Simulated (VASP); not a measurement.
Given:

```
MgS
1.0
    0.00000     2.59172     2.59172
    2.59172     0.00000     2.59172
    2.59172     2.59172     0.00000
Mg S
1 1
Direct
  0.00000   0.00000   0.00000
  0.50000   0.50000   0.50000
```

Calculation: SCAN meta-GGA, VASP's PBE PAW potentials (set 64) (plane waves; VASP 6.6.1). Numerical set-up: 520 eV cut-off, 10×10×10 Γ-centred mesh, tetrahedra with Blöchl corrections, potentials Mg S.

Problem. The job: MgS (rock salt), 2 atoms, SCAN, static run, 520 eV, 10×10×10 Γ-centred mesh, followed by bands along a high-symmetry path (six segments of 10 k-points each). Roughly how much core time does it take on a busy server core?

Solution. About 2 core-minutes (one run on a shared machine, a rough figure). It had 47 irreducible k-points, 8 bands, up to 960 plane waves and 23 electronic steps.

The compound is MgS in the rock salt structure. It was relaxed first.
